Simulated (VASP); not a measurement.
Output of a VASP run:

### OSZICAR
```
       N       E                     dE             d eps       ncg     rms          rms(c)
DAV:   1     0.107835243927E+03    0.10784E+03   -0.80971E+03  2676   0.113E+03
DAV:   2     0.512326473114E+00   -0.10732E+03   -0.10184E+03  2972   0.268E+02
DAV:   3    -0.435122067829E+01   -0.48635E+01   -0.48388E+01  3162   0.584E+01
DAV:   4    -0.438025684128E+01   -0.29036E-01   -0.29032E-01  2847   0.459E+00
DAV:   5    -0.438042898186E+01   -0.17214E-03   -0.17214E-03  3222   0.339E-01    0.614E+00
DAV:   6    -0.408201269798E+01    0.29842E+00   -0.63690E-01  3835   0.116E+01    0.500E+00
DAV:   7    -0.407496520313E+01    0.70475E-02   -0.11121E-01  2862   0.270E+00    0.241E+00
DAV:   8    -0.407433102721E+01    0.63418E-03   -0.12133E-02  2837   0.153E+00    0.179E-01
DAV:   9    -0.407420374656E+01    0.12728E-03   -0.18672E-03  3167   0.639E-01    0.594E-02
DAV:  10    -0.407421532105E+01   -0.11574E-04   -0.18121E-04  2812   0.183E-01    0.339E-02
DAV:  11    -0.407423364855E+01   -0.18328E-04   -0.55066E-05  2737   0.832E-02    0.136E-02
DAV:  12    -0.407423106569E+01    0.25829E-05   -0.11059E-05  2906   0.467E-02    0.530E-03
DAV:  13    -0.407423127716E+01   -0.21147E-06   -0.13154E-06  2727   0.779E-03    0.897E-04
DAV:  14    -0.407423126582E+01    0.11342E-07   -0.94783E-08  2406   0.225E-03
   1 F= -.40742313E+01 E0= -.40742853E+01  d E =0.162123E-03
```

**OUTCAR**
```
------------------------ aborting loop because EDIFF is reached ----------------------------------------
  FORCE on cell =-STRESS in cart. coord.  units (eV):
  Direction    XX          YY          ZZ          XY          YZ          ZX
  --------------------------------------------------------------------------------------
  Total       -0.5218570     -0.7846159     -0.5218570      0.0000000      0.0000000      0.0000000
  in kB      -13.0506038    -19.6216806    -13.0506038      0.0000000      0.0000000      0.0000000
  external PRESSURE =     -15.2409627 kB  Pullay stress =       0.0000000 kB
  volume of cell :       64.07
      direct lattice vectors                 reciprocal lattice vectors
     0.000000000  3.260038390  3.134652298    -0.159507324  0.153372427  0.159507324
     3.134652298  0.000000000  3.134652298     0.159507324 -0.153372427  0.159507324
     3.134652298  3.260038390  0.000000000     0.159507324  0.153372427 -0.159507324
  FREE ENERGIE OF THE ION-ELECTRON SYSTEM (eV)
  ---------------------------------------------------
  free  energy   TOTEN  =        -4.0742312658 eV

  energy  without entropy=       -4.0743933884  energy(sigma->0) =       -4.07428531
```
(Selected blocks of OUTCAR.)

### POSCAR
```
HgSe
1
    0.0000000000     3.2600383895     3.1346522976
    3.1346522976     0.0000000000     3.1346522976
    3.1346522976     3.2600383895     0.0000000000
Hg Se
1 1
Direct
  1.0000000000   1.0000000000   1.0000000000
  0.2500000000   0.2500000000   0.2500000000
```

### Question
Write an INCAR and KPOINTS that could have produced this output.

### Answer
One answer among several that fit: the input of the run itself, PBE GGA, plane waves, VASP's PBE PAW potentials (set 64).

### KPOINTS
```
Automatic mesh
0
Gamma
10 10 10
0 0 0
```

**INCAR**
```
SIGMA = 0.1
PREC = Accurate
ISMEAR = 1   # Methfessel-Paxton
LMAXMIX = 6
NELM = 100
SYSTEM = HgSe
LCHARG = .False.
ALGO = Normal   # blocked Davidson
GGA = PE   # PBE
LASPH = .True.   # aspherical one-centre terms
ISIF = 2   # forces and stress, cell fixed
EDIFF = 1E-7
LWAVE = .False.
ENCUT = 480   # plane-wave cut-off (eV)
LREAL = .False.   # projection in real space or not
```

POTCAR, in this order: Hg Se (PBE.64 set). Program: vasp_std.

The compound is HgSe in the zinc blende structure. This cell was strained or had an atom moved on purpose.
